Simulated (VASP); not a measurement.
Band gaps of BaZrO₃ (cubic perovskite) from VASP (PAW), without and with spin-orbit coupling. Semilocal levels are at their own relaxed cell, hybrids and mBJ at PBE's; 0.00 means no gap at that level. Unless said otherwise, spin-orbit coupling is left out, though it shifts the bands of the heavy elements here.

The cell of the LDA run:

```yaml
crystal:
  lattice:
    - [4.15980, 0.00000, 0.00000]
    - [0.00000, 4.15980, 0.00000]
    - [0.00000, 0.00000, 4.15980]
  atoms:
    - { symbol: Ba, position: [0.00000, 0.00000, 0.00000] }
    - { symbol: Zr, position: [0.50000, 0.50000, 0.50000] }
    - { symbol: O, position: [0.50000, 0.00000, 0.50000] }
    - { symbol: O, position: [0.00000, 0.50000, 0.50000] }
    - { symbol: O, position: [0.50000, 0.50000, 0.00000] }
```

```json
[
 {"level": "LDA", "gap without SOC (eV)": "3.11", "gap with SOC (eV)": "3.08", "shift (eV)": "-0.03"},
 {"level": "PBE", "gap without SOC (eV)": "3.12", "gap with SOC (eV)": "3.08", "shift (eV)": "-0.04"},
 {"level": "PBEsol", "gap without SOC (eV)": "3.11", "gap with SOC (eV)": "___", "shift (eV)": "___"},
 {"level": "r2SCAN", "gap without SOC (eV)": "3.66", "gap with SOC (eV)": "___", "shift (eV)": "___"}
]
```

Problem. Complete the blanks.

Solution. 
- r2SCAN, gap with SOC (eV): 3.63
- r2SCAN, shift (eV): -0.03
- PBEsol, gap with SOC (eV): 3.07
- PBEsol, shift (eV): -0.04

Only levels that ran to the end are used. Left out are those held back, those with too coarse a band path, GW runs whose mesh misses a band edge, hybrids' fits of cells that aren't cubic and levels without matching references; a question may draw on a part of the rest.

The compound is BaZrO3 in the cubic perovskite structure.
